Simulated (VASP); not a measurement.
Calculation: r2SCAN meta-GGA, VASP's PBE PAW potentials (set 64) (plane waves; VASP 6.6.1).

VASP input:

**INCAR**
```
LCHARG  =  F
NELM  =  100   ! most electronic steps
METAGGA  =  R2SCAN
ISIF  =  2   ! forces and stress, cell fixed
PREC  =  Accurate
ENCUT  =  520
LMAXMIX  =  4   ! l cut-off of mixed one-centre charges
LMIXTAU  =  T
LASPH  =  T
LREAL  =  F   ! projection in real space or not
SYSTEM  =  TiN
ALGO  =  Normal   ! blocked Davidson
LWAVE  =  F
ISMEAR  =  1
EDIFF  =  1E-7   ! SCF stop (eV)
SIGMA  =  0.1
```

### KPOINTS
```
Automatic mesh
0
Gamma
15 15 15
0 0 0
```

### POSCAR
```
TiN
1
    0.0000000000     2.1615791835     2.1615791835
    2.1615791835     0.0000000000     2.1615791835
    2.1615791835     2.1615791835     0.0000000000
Ti N
1 1
Direct
  0.0000000000   0.0000000000   0.0000000000
  0.5000000000   0.5000000000   0.5000000000
```

POTCAR, in this order: Ti_sv N (PBE.64 set). Program: vasp_std.

Output of the run:

**OSZICAR**
```
       N       E                     dE             d eps       ncg     rms          rms(c)
DAV:   1     0.140121149638E+03    0.14012E+03   -0.91265E+03  2880   0.169E+03
DAV:   2    -0.214934055886E+02   -0.16161E+03   -0.15525E+03  2988   0.434E+02
DAV:   3    -0.351160848199E+02   -0.13623E+02   -0.13342E+02  3540   0.123E+02
DAV:   4    -0.358722186297E+02   -0.75613E+00   -0.74880E+00  4112   0.272E+01
DAV:   5    -0.358920592110E+02   -0.19841E-01   -0.19838E-01  3668   0.398E+00    0.179E+01
DAV:   6    -0.254177557917E+02    0.10474E+02   -0.28489E+01  4104   0.842E+01    0.447E+00
DAV:   7    -0.259728301248E+02   -0.55507E+00   -0.23763E+00  3532   0.212E+01    0.380E+00
DAV:   8    -0.259224323514E+02    0.50398E-01   -0.33299E-01  3184   0.785E+00    0.137E+00
DAV:   9    -0.259467871696E+02   -0.24355E-01   -0.93989E-02  3160   0.337E+00    0.735E-01
DAV:  10    -0.259421463549E+02    0.46408E-02   -0.60335E-02  2912   0.312E+00    0.345E-01
DAV:  11    -0.259591123390E+02   -0.16966E-01   -0.18280E-02  3092   0.151E+00    0.167E-01
DAV:  12    -0.259596697706E+02   -0.55743E-03   -0.47229E-03  4312   0.568E-01    0.111E-01
DAV:  13    -0.259593908938E+02    0.27888E-03   -0.34699E-04  3332   0.203E-01    0.732E-02
DAV:  14    -0.259593352741E+02    0.55620E-04   -0.21634E-04  2996   0.203E-01    0.113E-02
DAV:  15    -0.259593084079E+02    0.26866E-04   -0.97066E-06  3548   0.426E-02    0.573E-03
DAV:  16    -0.259593235194E+02   -0.15111E-04   -0.78257E-06  3896   0.310E-02    0.329E-03
DAV:  17    -0.259593145543E+02    0.89651E-05   -0.96138E-07  3044   0.151E-02    0.233E-03
DAV:  18    -0.259593140766E+02    0.47775E-06   -0.38587E-07  3440   0.686E-03    0.102E-03
DAV:  19    -0.259593126566E+02    0.14200E-05   -0.30428E-08  1488   0.279E-03    0.436E-04
DAV:  20    -0.259593134470E+02   -0.79042E-06   -0.14743E-08  1456   0.137E-03    0.125E-04
DAV:  21    -0.259593134374E+02    0.96306E-08   -0.30164E-09  1464   0.637E-04
   1 F= -.25959313E+02 E0= -.25959428E+02  d E =0.342627E-03
```

### OUTCAR
```
------------------------ aborting loop because EDIFF is reached ----------------------------------------
  FORCE on cell =-STRESS in cart. coord.  units (eV):
  Direction    XX          YY          ZZ          XY          YZ          ZX
  --------------------------------------------------------------------------------------
  Total       -1.9182917     -1.9182917     -1.9182917     -0.0000000     -0.0000000      0.0000000
  in kB     -152.1534398   -152.1534398   -152.1534398     -0.0000000     -0.0000000      0.0000000
  external PRESSURE =    -152.1534398 kB  Pullay stress =       0.0000000 kB
  volume of cell :       20.20
      direct lattice vectors                 reciprocal lattice vectors
     0.000000000  2.161579183  2.161579183    -0.231312368  0.231312368  0.231312368
     2.161579183  0.000000000  2.161579183     0.231312368 -0.231312368  0.231312368
     2.161579183  2.161579183  0.000000000     0.231312368  0.231312368 -0.231312368
 POSITION                                       TOTAL-FORCE (eV/Angst)
 -----------------------------------------------------------------------------------
      0.00000      0.00000      0.00000        -0.000000      0.000000     -0.000000
      2.16158      2.16158      2.16158         0.000000      0.000000      0.000000
 -----------------------------------------------------------------------------------
    total drift:                                0.000000     -0.000000     -0.000000
  FREE ENERGIE OF THE ION-ELECTRON SYSTEM (eV)
  ---------------------------------------------------
  free  energy   TOTEN  =       -25.9593134374 eV

  energy  without entropy=      -25.9596560641  energy(sigma->0) =      -25.95942765
```
(Selected blocks of OUTCAR.)

The compound is TiN in the rock salt structure. This cell is one point of a volume scan, at 1.06 of the reference volume. The electron count is odd and the run is not spin-polarised, which forces a metal.
